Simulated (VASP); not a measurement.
Given:

```
CELL_PARAMETERS angstrom
     10.93707     0.00000     0.00000
      0.00000    10.93707     0.00000
      0.00000     0.00000    10.93707
ATOMIC_POSITIONS crystal
  Si 0.50000 0.00000 0.00000
  Si 0.62500 0.12500 0.12500
  Si 0.75000 0.25000 0.00000
  Si 0.87500 0.37500 0.12500
  Si 0.75000 0.00000 0.25000
  Si 0.87500 0.12500 0.37500
  Si 0.00000 0.00000 0.00000
  Si 0.12500 0.12500 0.12500
  Si 0.25000 0.25000 0.00000
  Si 0.37500 0.37500 0.12500
  Si 0.50000 0.50000 0.00000
  Si 0.62500 0.62500 0.12500
  Si 0.75000 0.75000 0.00000
  Si 0.87500 0.87500 0.12500
  Si 0.25000 0.00000 0.25000
  Si 0.37500 0.12500 0.37500
  Si 0.50000 0.25000 0.25000
  Si 0.62543 0.37930 0.37866
  Si 0.75000 0.50000 0.25000
  Si 0.87500 0.62500 0.37500
  Si 0.50000 0.00000 0.50000
  Si 0.62500 0.12500 0.62500
  Si 0.75000 0.25000 0.50000
  Si 0.87500 0.37500 0.62500
  Si 0.75000 0.00000 0.75000
  Si 0.87500 0.12500 0.87500
  Si 0.00000 0.50000 0.00000
  Si 0.12500 0.62500 0.12500
  Si 0.25000 0.75000 0.00000
  Si 0.37500 0.87500 0.12500
  Si 0.00000 0.25000 0.25000
  Si 0.12500 0.37500 0.37500
  Si 0.25000 0.50000 0.25000
  Si 0.37597 0.62676 0.37537
  Si 0.50000 0.75000 0.25000
  Si 0.62500 0.87500 0.37500
  Si 0.00000 0.00000 0.50000
  Si 0.12500 0.12500 0.62500
  Si 0.25000 0.25000 0.50000
  Si 0.37612 0.37931 0.62652
  Si 0.62281 0.62123 0.62660
  Si 0.75000 0.75000 0.50000
  Si 0.87500 0.87500 0.62500
  Si 0.25000 0.00000 0.75000
  Si 0.37500 0.12500 0.87500
  Si 0.50000 0.25000 0.75000
  Si 0.62500 0.37500 0.87500
  Si 0.75000 0.50000 0.75000
  Si 0.87500 0.62500 0.87500
  Si 0.00000 0.75000 0.25000
  Si 0.12500 0.87500 0.37500
  Si 0.00000 0.50000 0.50000
  Si 0.12500 0.62500 0.62500
  Si 0.25000 0.75000 0.50000
  Si 0.37500 0.87500 0.62500
  Si 0.00000 0.25000 0.75000
  Si 0.12500 0.37500 0.87500
  Si 0.25000 0.50000 0.75000
  Si 0.37500 0.62500 0.87500
  Si 0.50000 0.75000 0.75000
  Si 0.62500 0.87500 0.87500
  Si 0.00000 0.75000 0.75000
  Si 0.12500 0.87500 0.87500
  As 0.49951 0.49746 0.50355
```
Cell charge -1.

Level of theory: PBE GGA, VASP's PBE PAW potentials (set 64) (plane waves; VASP 6.6.1). Run with PREC = Normal, LREAL = Auto, ISYM = 0, NELECT = 258.0, EDIFF = 1E-5, 400 eV cut-off, 1×1×1 Γ-centred mesh, Gaussian smearing of 0.050 eV, potentials Si As.

The cell is charged, with a uniform compensating background. The supercell is sampled at Γ alone, which is coarse: total energies, pressure and levels can be off, energies of defects by several tenths of an eV.

The ions are relaxed. Give the cell that the relaxation ends in.

```
CELL_PARAMETERS angstrom
     10.93707     0.00000     0.00000
      0.00000    10.93707     0.00000
      0.00000     0.00000    10.93707
ATOMIC_POSITIONS crystal
  Si 0.49994 0.00013 0.00021
  Si 0.62544 0.12593 0.12613
  Si 0.74986 0.25007 0.00078
  Si 0.87410 0.37448 0.12603
  Si 0.74982 0.00052 0.25032
  Si 0.87418 0.12599 0.37450
  Si 0.00001 0.99999 0.99998
  Si 0.12563 0.12565 0.12559
  Si 0.25033 0.25026 0.99962
  Si 0.37447 0.37439 0.12590
  Si 0.49996 0.49993 0.00021
  Si 0.62565 0.62566 0.12563
  Si 0.74981 0.74981 0.99947
  Si 0.87440 0.87441 0.12561
  Si 0.25034 0.99973 0.25034
  Si 0.37450 0.12599 0.37446
  Si 0.49996 0.24991 0.24989
  Si 0.63122 0.36941 0.36940
  Si 0.75060 0.50058 0.24960
  Si 0.87439 0.62578 0.37448
  Si 0.49997 0.00009 0.49996
  Si 0.62560 0.12568 0.62561
  Si 0.75057 0.24958 0.50045
  Si 0.87452 0.37430 0.62572
  Si 0.74977 0.99947 0.74979
  Si 0.87443 0.12563 0.87441
  Si 0.99993 0.49998 0.00032
  Si 0.12586 0.62546 0.12601
  Si 0.25013 0.74991 0.00075
  Si 0.37448 0.87426 0.12601
  Si 0.99961 0.25030 0.25027
  Si 0.12584 0.37447 0.37441
  Si 0.24968 0.49982 0.24965
  Si 0.36879 0.63161 0.36881
  Si 0.50053 0.75069 0.24945
  Si 0.62572 0.87429 0.37453
  Si 0.99987 0.99997 0.50003
  Si 0.12585 0.12579 0.62547
  Si 0.24957 0.24966 0.49987
  Si 0.36810 0.36865 0.63232
  Si 0.63116 0.63093 0.63182
  Si 0.75027 0.75019 0.49992
  Si 0.87396 0.87410 0.62547
  Si 0.25025 0.00060 0.74981
  Si 0.37452 0.12589 0.87425
  Si 0.50045 0.24945 0.75076
  Si 0.62572 0.37426 0.87466
  Si 0.75078 0.49936 0.75089
  Si 0.87428 0.62552 0.87427
  Si 0.00057 0.74986 0.25028
  Si 0.12592 0.87431 0.37450
  Si 0.00006 0.49998 0.49998
  Si 0.12552 0.62579 0.62559
  Si 0.24941 0.75071 0.50044
  Si 0.37439 0.87439 0.62569
  Si 0.00070 0.25013 0.74986
  Si 0.12571 0.37445 0.87446
  Si 0.24896 0.50083 0.75117
  Si 0.37435 0.62586 0.87469
  Si 0.49954 0.75063 0.75078
  Si 0.62552 0.87430 0.87429
  Si 0.99938 0.74990 0.74977
  Si 0.12563 0.87444 0.87438
  As 0.49937 0.49996 0.50095
```
Cell charge -1.

How much energy does the relaxation gain?

The energy (σ→0) changes by -9.0 meV/atom, in 10 ionic steps.

```json
[
 {"step": "1", "E(σ→0) (eV)": "-332.8346", "max force (eV/Å)": "2.067", "pressure (GPa)": "1.90", "volume (Å³)": "1308.29"},
 {"step": "2", "E(σ→0) (eV)": "-333.3125", "max force (eV/Å)": "0.651", "pressure (GPa)": "1.89", "volume (Å³)": "1308.29"},
 {"step": "3", "E(σ→0) (eV)": "-333.3578", "max force (eV/Å)": "0.392", "pressure (GPa)": "1.90", "volume (Å³)": "1308.29"},
 {"step": "4", "E(σ→0) (eV)": "-333.3582", "max force (eV/Å)": "0.370", "pressure (GPa)": "1.90", "volume (Å³)": "1308.29"},
 {"step": "5", "E(σ→0) (eV)": "-333.4013", "max force (eV/Å)": "0.124", "pressure (GPa)": "1.91", "volume (Å³)": "1308.29"},
 {"step": "6", "E(σ→0) (eV)": "-333.4022", "max force (eV/Å)": "0.104", "pressure (GPa)": "1.91", "volume (Å³)": "1308.29"},
 {"step": "7", "E(σ→0) (eV)": "-333.4098", "max force (eV/Å)": "0.057", "pressure (GPa)": "1.91", "volume (Å³)": "1308.29"},
 {"step": "8", "E(σ→0) (eV)": "-333.4109", "max force (eV/Å)": "0.054", "pressure (GPa)": "1.91", "volume (Å³)": "1308.29"},
 {"step": "9", "E(σ→0) (eV)": "-333.4109", "max force (eV/Å)": "0.056", "pressure (GPa)": "1.91", "volume (Å³)": "1308.29"},
 {"step": "10", "E(σ→0) (eV)": "-333.4124", "max force (eV/Å)": "0.021", "pressure (GPa)": "1.91", "volume (Å³)": "1308.29"}
]
```

The cell is a supercell with a defect, built from Si (diamond): As_Si, charge -1. The run is not spin-polarised, so no state with unpaired spins was tried.
